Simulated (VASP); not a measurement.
# CuSb2O4 (I4/mmm) in VASP: single point with r2SCAN+U

Aim: the single point of CuSb2O4 with r2SCAN+U.

Program: VASP 6.6.1. These are calculated values, not measurements. Logs are shortened: lines on timing, memory, paths and dates and some standing lists are left out, and cuts for length are marked.

## Step 1: The cell of the first run

Symmetry: I4/mmm, No. 139, tetragonal system. The conventional cell has a = 4.042 Å, b = 4.042 Å, c = 12.338 Å, α = 90.00°, β = 90.00°, γ = 90.00°. Cu (site symmetry 4/mmm) has 4 O at 2.02 Å within 2.7 Å. O (site symmetry mmm) has 2 Cu at 2.02 Å and 4 Sb at 2.72 Å and 4 O at 2.86 Å within 2.9 Å. Within 3.2 Å of O (site symmetry -4m2) lie 4 Sb at 2.39 Å and 6 O at 2.86 to 3.08 Å. Sb (site symmetry 4mm) has 8 O at 2.39 to 2.72 Å within 3.2 Å.

## Step 2: Single point, r2SCAN+U, collinear spin

POSCAR reads:

```
CuSb2O4
1.0
    0.0000000000      4.0416343300      0.0000000000
    4.0416343300      0.0000000000      0.0000000000
    2.0208176700      2.0208176700     -6.1691872700
Cu O Sb
1 4 2
Direct
    0.0000000000      0.0000000000      0.0000000000
    0.5000000000      0.0000000000      0.0000000000
    0.0000000000      0.5000000000      0.0000000000
    0.7500000000      0.2500000000      0.5000000000
    0.2500000000      0.7500000000      0.5000000000
    0.3529000000      0.3529000000      0.2942000000
    0.6471000000      0.6471000000      0.7058000000
```

INCAR.step1 reads:

```
SYSTEM = CuSb2O4
PREC = Accurate
ENCUT = 660
ISMEAR = -1
SIGMA = 0.0153
LREAL = .False.
LASPH = .True.
NELM = 200
ISPIN = 2
MAGMOM = 1 0 0 0 0 0 0
LMAXMIX = 4
LDAU = .True.
LDAUTYPE = 2
LDAUL = 2 1 -1
LDAUU = 4.52 5.28 0
LDAUJ = 0 0 0
NBANDS = 36
ISYM = 0
GGA = PE
ALGO = Normal
EDIFF = 1E-5
LWAVE = .True.
LCHARG = .False.
GGA_COMPAT = .False.
KPAR = 4
```

INCAR.step2 reads:

```
SYSTEM = CuSb2O4
PREC = Accurate
ENCUT = 660
EDIFF = 1E-6
ISMEAR = -1
SIGMA = 0.0153
LREAL = .False.
LASPH = .True.
NELM = 200
ALGO = Normal
ISIF = 2
LWAVE = .False.
LCHARG = .False.
ISPIN = 2
MAGMOM = 1 0 0 0 0 0 0
LORBIT = 11
LMAXMIX = 4
LDAU = .True.
LDAUTYPE = 2
LDAUL = 2 1 -1
LDAUU = 4.52 5.28 0
LDAUJ = 0 0 0
LDAUPRINT = 1
METAGGA = R2SCAN
LMIXTAU = .True.
NBANDS = 36
ISYM = 0
ISTART = 1
GGA_COMPAT = .False.
KPAR = 4
```

KPOINTS reads:

```
regular mesh
0
Gamma
  5 5 5
  0 0 0
```

Potentials or basis: VASP PAW PBE potentials, release 64 (Cu, O, Sb).

Command:

```bash
$ cat potpaw_PBE.64/Cu/POTCAR potpaw_PBE.64/O/POTCAR potpaw_PBE.64/Sb/POTCAR > POTCAR
$ cp INCAR.step1 INCAR
$ mpirun -np 4 vasp_std > vasp.out
$ cp INCAR.step2 INCAR
$ mpirun -np 4 vasp_std > vasp.out
```

OUTCAR:

```text
SYSTEM = CuSb2O4
   PREC = Accurate
   ENCUT = 660
   EDIFF = 1E-6
   ISMEAR = -1
   LREAL = .False.
   LASPH = .True.
   NELM = 200
   ISIF = 2
   ISPIN = 2
   LORBIT = 11
   METAGGA = R2SCAN
   ISYM = 0
   ISTART = 1

 ion  position               nearest neighbor table
   1  0.000  0.000  0.000-   2 2.02   3 2.02   3 2.02   2 2.02
   2  0.500  0.000  0.000-   1 2.02   1 2.02   6 2.72   7 2.72   6 2.72   7 2.72
   3  0.000  0.500  0.000-   1 2.02   1 2.02   7 2.72   6 2.72   6 2.72   7 2.72
   4  0.750  0.250  0.500-   6 2.39   7 2.39   7 2.39   6 2.39
   5  0.250  0.750  0.500-   6 2.39   7 2.39   7 2.39   6 2.39
   6  0.353  0.353  0.294-   5 2.39   4 2.39   4 2.39   5 2.39   3 2.72   2 2.72   2 2.72   3 2.72
                             7 3.63
   7  0.647  0.647  0.706-   5 2.39   4 2.39   4 2.39   5 2.39   2 2.72   3 2.72   2 2.72   3 2.72
                             6 3.63

IMPORTANT INFORMATION: All symmetrisations will be switched off!
NOSYMM: (Re-)initialisation of all symmetry stuff for point group C_1.

----------------------------------------------------------------------------------------

                                     Primitive cell

  volume of cell :     100.7725

  direct lattice vectors                    reciprocal lattice vectors
     0.000000000  4.041634330  0.000000000     0.000000000  0.247424660  0.081047973
     4.041634330  0.000000000  0.000000000     0.247424660  0.000000000  0.081047973
     2.020817670  2.020817670 -6.169187270     0.000000000  0.000000000 -0.162095906

  length of vectors
     4.041634330  4.041634330  6.798991078     0.260360781  0.260360781  0.162095906

  position of ions in fractional coordinates (direct lattice)
     0.000000000  0.000000000  0.000000000
     0.500000000  0.000000000  0.000000000
     0.000000000  0.500000000  0.000000000
     0.750000000  0.250000000  0.500000000
     0.250000000  0.750000000  0.500000000
     0.352900000  0.352900000  0.294200000
     0.647100000  0.647100000  0.705800000

  ion indices of the primitive-cell ions
   primitive index   ion index
                 1           1
                 2           2
                 3           3
                 4           4
                 5           5
                 6           6
                 7           7

----------------------------------------------------------------------------------------

 KPOINTS: regular mesh

Automatic generation of k-mesh.
 Grid dimensions read from file:
 generate k-points for:    5    5    5

 Generating k-lattice:

  Cartesian coordinates                     Fractional coordinates (reciprocal lattice)
     0.000000000  0.049484932  0.016209595     0.200000000  0.000000000 -0.000000000
     0.049484932  0.000000000  0.016209595     0.000000000  0.200000000 -0.000000000
     0.000000000  0.000000000 -0.032419181     0.000000000  0.000000000  0.200000000

  Length of vectors
     0.052072156  0.052072156  0.032419181

  Shift w.r.t. Gamma in fractional coordinates (k-lattice)
     0.000000000  0.000000000  0.000000000

 Subroutine IBZKPT returns following result:
 ===========================================

 Found     63 irreducible k-points:

 Following reciprocal coordinates:
            Coordinates               Weight
  0.000000  0.000000  0.000000      1.000000
  0.200000  0.000000  0.000000      2.000000
  0.000000 -0.200000 -0.200000      2.000000
 -0.200000  0.000000 -0.200000      2.000000
  0.000000  0.200000  0.000000      2.000000
  0.400000  0.000000  0.000000      2.000000
[... 16 lines left out ...]
  0.200000  0.400000  0.400000      2.000000
  0.400000 -0.200000  0.200000      2.000000
 [... further k-points ...]
   k-points           NKPTS =     63   k-points in BZ     NKDIM =     63   number of bands    NBANDS=     36
   number of dos      NEDOS =    301   number of ions     NIONS =      7
   total plane-waves  NPLWV =  77760
   dimension x,y,z NGX =    36 NGY =   36 NGZ =   60
   dimension x,y,z NGXF=    72 NGYF=   72 NGZF=  120
   ions per type =               1   4   2
   NGX,Y,Z   is equivalent  to a cutoff of  14.81, 14.81, 14.67 a.u.
   NGXF,Y,Z  is equivalent  to a cutoff of  29.62, 29.62, 29.34 a.u.
 SYSTEM =  CuSb2O4
   PREC   = accura    normal or accurate (medium, high low for compatibility)
   ISTART =      1    job   : 0-new  1-cont  2-samecut
   ICHARG =      0    charge: 1-file 2-atom 10-const
   ISPIN  =      2    spin polarized calculation?
   LNONCOLLINEAR =      F non collinear calculations
   LSORBIT =      F    spin-orbit coupling
   LASPH  =      T    aspherical Exc in radial PAW
   ENCUT  =  660.0 eV  48.51 Ry    6.96 a.u.   8.47  8.47 14.24*2*pi/ulx,y,z
   NELM   =    200;   NELMIN=  2; NELMDL=  0     # of ELM steps
   EDIFF  = 0.1E-05   stopping-criterion for ELM
   LREAL  =      F    real-space projection
   EDIFFG = 0.1E-04   stopping-criterion for IOM
   NSW    =      0    number of steps for IOM
   IBRION =     -1    ionic relax: 0-MD 1-quasi-New 2-CG
   NFREE  =      0    steps in history (QN), initial steepest desc. (CG)
   ISIF   =      2    stress and relaxation
   ISYM   =      0    0-nonsym 1-usesym 2-fastsym
   POTIM  = 0.5000    time-step for ionic-motion
   TEBEG  =    0.0;   TEEND  =   0.0 temperature during run
   PSTRESS=    0.0 pullay stress
   NELECT =      45.0000    total number of electrons
   NUPDOWN=      -1.0000    fix difference up-down
   EMIN   =  10.00;   EMAX   =-10.00  energy-range for DOS
   EFERMI =   0.00;   METHOD = LEGACY
   ISMEAR =    -1;   SIGMA  =   0.02  broadening in eV -4-tet -1-fermi 0-gaus
   EFERMI_NEDOS =   21; number of points for ismear=-14 and -15
   IALGO  =     38    algorithm
   IMIX   =      4    mixing-type and parameters
     AMIX     =   0.40;   BMIX     =  1.00
     AMIX_MAG =   1.60;   BMIX_MAG =  1.00
  volume/ion in A,a.u.               =      14.40        97.15
  Fermi-wavevector in a.u.,A,eV,Ry     =   1.251310  2.364634 21.303694  1.565777
  Thomas-Fermi vector in A             =   2.385264
   LORBIT       =     11    0 simple, 1 ext, 2 COOP (PROOUT), +10 PAW based schemes
 LDA+U is selected, type is set to LDAUTYPE =  2
   angular momentum for each species LDAUL =     2    1   -1
   U (eV)           for each species LDAUU =   4.5  5.3  0.0
   J (eV)           for each species LDAUJ =   0.0  0.0  0.0
   METAGGA = R2SCAN    functional components
   LHFCALC =     F    Hartree Fock is set to
   AEXX    =    0.0000 exact exchange contribution
   IVDW    =     0    specifies the selected vdW correction
   LEPSILON=     F    determine dielectric tensor
   LRPA    =     F    only Hartree local field effects (RPA)
 spin polarized calculation
  energy-cutoff  :      660.00
  volume of cell :      100.77
 maximum number of plane-waves:      3897
 NGX is ok and might be reduce to    36
   NGX = 17   NGY = 17   NGZ = 29

atom =   1  type =  1  l = 2

 onsite density matrix

spin component  1

  0.9819  0.0000  0.0000  0.0000 -0.0000
  0.0000  0.9748  0.0000  0.0000 -0.0000
  0.0000  0.0000  0.9582  0.0000 -0.0000
  0.0000  0.0000  0.0000  0.9748  0.0000
 -0.0000 -0.0000 -0.0000  0.0000  1.0187

spin component  2

  0.9819  0.0000 -0.0000  0.0000 -0.0000
  0.0000  0.9730  0.0000 -0.0000  0.0004
 -0.0000  0.0000  0.9495  0.0000  0.0001
  0.0000 -0.0000  0.0000  0.9730 -0.0004
 -0.0000  0.0004  0.0001 -0.0004  0.3066

 occupancies and eigenvectors

  o =  0.3066  v =  0.0000  0.0000  0.0000  0.0000  0.0000 -0.0000  0.0006  0.0001 -0.0006 -1.0000      0.0000  0.0000  0.0000  0.0000  0.0000  0.0000  0.0000  0.0000  0.0000  0.0000
  o =  0.9495  v =  0.0000  0.0000  0.0000  0.0000  0.0000  0.0000 -0.0003  1.0000 -0.0003  0.0001      0.0000  0.0000  0.0000  0.0000  0.0000  0.0000  0.0000  0.0000  0.0000  0.0000
  o =  0.9582  v = -0.0000 -0.0004  1.0000 -0.0004  0.0000  0.0000  0.0000  0.0000  0.0000  0.0000      0.0000  0.0000  0.0000  0.0000  0.0000  0.0000  0.0000  0.0000  0.0000  0.0000
  o =  0.9730  v =  0.0000  0.0000  0.0000  0.0000  0.0000  0.0004 -0.9262 -0.0004 -0.3771 -0.0003      0.0000  0.0000  0.0000  0.0000  0.0000  0.0000  0.0000  0.0000  0.0000  0.0000
  o =  0.9730  v =  0.0000  0.0000  0.0000  0.0000  0.0000 -0.0002 -0.3771  0.0002  0.9262 -0.0008      0.0000  0.0000  0.0000  0.0000  0.0000  0.0000  0.0000  0.0000  0.0000  0.0000
  o =  0.9748  v = -0.0001  0.9401  0.0002 -0.3408  0.0000  0.0000  0.0000  0.0000  0.0000  0.0000      0.0000  0.0000  0.0000  0.0000  0.0000  0.0000  0.0000  0.0000  0.0000  0.0000
  o =  0.9748  v =  0.0002 -0.3408 -0.0005 -0.9401  0.0000  0.0000  0.0000  0.0000  0.0000  0.0000      0.0000  0.0000  0.0000  0.0000  0.0000  0.0000  0.0000  0.0000  0.0000  0.0000
  o =  0.9819  v =  0.0000  0.0000  0.0000  0.0000  0.0000 -1.0000 -0.0003  0.0000 -0.0003  0.0000      0.0000  0.0000  0.0000  0.0000  0.0000  0.0000  0.0000  0.0000  0.0000  0.0000
  o =  0.9819  v = -1.0000 -0.0002 -0.0000 -0.0002 -0.0000  0.0000  0.0000  0.0000  0.0000  0.0000      0.0000  0.0000  0.0000  0.0000  0.0000  0.0000  0.0000  0.0000  0.0000  0.0000
  o =  1.0187  v =  0.0000  0.0000  0.0000 -0.0000 -1.0000  0.0000  0.0000  0.0000  0.0000  0.0000      0.0000  0.0000  0.0000  0.0000  0.0000  0.0000  0.0000  0.0000  0.0000  0.0000

 number of electron      45.0000005 magnetization       0.9995770

 Free energy of the ion-electron system (eV)
  ---------------------------------------------------
  ext. energy  EPLUGINS =         0.00000000
  ---------------------------------------------------
  free energy    TOTEN  =       -75.00812663 eV

  energy without entropy =      -75.00812522  energy(sigma->0) =      -75.00812592

 E-fermi :   5.5193     XC(G=0): -11.0398

 val. band max:        5.3662148741   @ k =  -0.4000   0.4000  -0.4000
 cond. band min:       5.6589368921   @ k =   0.0000   0.0000   0.4000
 fundamental gap:      0.2927220180
 Fermi energy:         5.5192577617

 spin component 1

 k-point     1 :       0.0000    0.0000    0.0000
  band No.  band energies     occupation
      1     -13.9142      1.00000
      2     -13.0872      1.00000
      3     -12.2136      1.00000
      4     -12.2098      1.00000
      5      -3.9143      1.00000
      6      -1.2188      1.00000
[... 877 lines left out ...]
     33      16.7100      0.00000
     34      17.7625      0.00000

 [... further k-points ...]

 spin component 2

 k-point     1 :       0.0000    0.0000    0.0000
  band No.  band energies     occupation
      1     -13.8905      1.00000
      2     -12.7947      1.00000
      3     -12.2340      1.00000
      4     -11.6779      1.00000
      5      -3.9178      1.00000
      6      -1.1754      1.00000
[... 877 lines left out ...]
     33      16.8048      0.00000
     34      17.7875      0.00000

 [... further k-points ...]

 [bands above 34 left out]

------------------------ aborting loop because EDIFF is reached ----------------------------------------

  FORCE on cell =-STRESS in cart. coord.  units (eV):
  Direction    XX          YY          ZZ          XY          YZ          ZX
  --------------------------------------------------------------------------------------
  -------------------------------------------------------------------------------------
  Total      -11.4531647    -11.4530616     -6.9805090      0.0004195      0.0074293      0.0074208
  in kB     -182.0933551   -182.0917168   -110.9828021      0.0066692      0.1181177      0.1179825
  external PRESSURE =    -158.3892914 kB  Pullay stress =       0.0000000 kB

 VOLUME and BASIS-vectors are now :
 -----------------------------------------------------------------------------
  energy-cutoff  :      660.00
  volume of cell :      100.77
      direct lattice vectors                 reciprocal lattice vectors
     0.000000000  4.041634330  0.000000000     0.000000000  0.247424660  0.081047973
     4.041634330  0.000000000  0.000000000     0.247424660  0.000000000  0.081047973
     2.020817670  2.020817670 -6.169187270     0.000000000  0.000000000 -0.162095906

 POSITION                                       TOTAL-FORCE (eV/Angst)
 -----------------------------------------------------------------------------------
      0.00000      0.00000      0.00000        -0.000675      0.000001     -0.000002
      0.00000      2.02082      0.00000        -0.000028     -0.000000      0.000000
      2.02082      0.00000      0.00000         0.000686     -0.000000      0.000001
      2.02082      4.04163     -3.08459         0.000004     -0.000006     -0.000004
      4.04163      2.02082     -3.08459        -0.000007      0.000006      0.000004
      2.02082      2.02082     -1.81497        -0.000048     -0.000058     -1.019907
      4.04163      4.04163     -4.35421         0.000068      0.000058      1.019908
 -----------------------------------------------------------------------------------
    total drift:                               -0.000002      0.000001     -0.000002

  FREE ENERGIE OF THE ION-ELECTRON SYSTEM (eV)
  ---------------------------------------------------
  free  energy   TOTEN  =       -75.0081266297 eV

  energy  without entropy=      -75.0081252155  energy(sigma->0) =      -75.00812592

 total charge

# of ion       s       p       d       tot
------------------------------------------
    1        0.338   0.330   9.074   9.742
    2        1.565   3.401   0.000   4.966
    3        1.565   3.401   0.000   4.966
    4        1.575   3.391   0.000   4.966
    5        1.575   3.391   0.000   4.966
    6        1.374   0.607   0.065   2.046
    7        1.374   0.607   0.065   2.046
--------------------------------------------------
tot          9.364  15.128   9.205  33.696

 magnetization (x)

# of ion       s       p       d       tot
------------------------------------------
    1       -0.003   0.004   0.725   0.727
    2        0.010   0.154   0.000   0.165
    3        0.010   0.154   0.000   0.165
    4       -0.001  -0.008   0.000  -0.009
    5       -0.001  -0.008   0.000  -0.009
    6       -0.001  -0.004  -0.001  -0.006
    7       -0.001  -0.004  -0.001  -0.006
--------------------------------------------------
tot          0.015   0.288   0.723   1.026
```

Wall time 12 min (4 MPI ranks of AMD EPYC 9R45 (Zen 5), shared host); peak memory 0.68 GiB.

Results:

| Property | Result |
| --- | --- |
| Free energy | -75.0081 eV |
| Pressure | -15.8 GPa |
| Largest force | 1.020 eV/Å |
| Band gap on the k mesh | 0.29 eV (least direct gap 0.94 eV) |
| Net moment | 1.00 μB per cell |
| Site moments | Cu +0.73; O +0.17, -0.01 (each value once); Sb -0.01 μB |
| Valence electrons inside the program's atomic spheres | Cu 9.74; O 4.97; Sb 2.05 |

Forces in eV/Å, atoms in the order of the input:
```
Cu  -0.001  0.000  0.000
O    0.000  0.000  0.000
O    0.001  0.000  0.000
O    0.000  0.000  0.000
O    0.000  0.000  0.000
Sb   0.000  0.000 -1.020
Sb   0.000  0.000  1.020
```

Eigenvalues of the final occupation matrices:
```
    site  spin  trace               eigenvalues
site 1 d     1   4.91  0.96 0.97 0.97 0.98 1.02
site 1 d     2   4.18  0.31 0.95 0.97 0.97 0.98
```

Caveat: the stress differs along the axes, from -18 to -11 GPa; semilocal functionals underestimate gaps, and a narrow one can read as zero; the PAW data sets were made with another functional, which shifts forces and pressure a little; spin-orbit coupling is left out, which moves the levels of the heavy elements; a cell with one magnetic atom can't hold antiferromagnetic order, which such compounds often take.
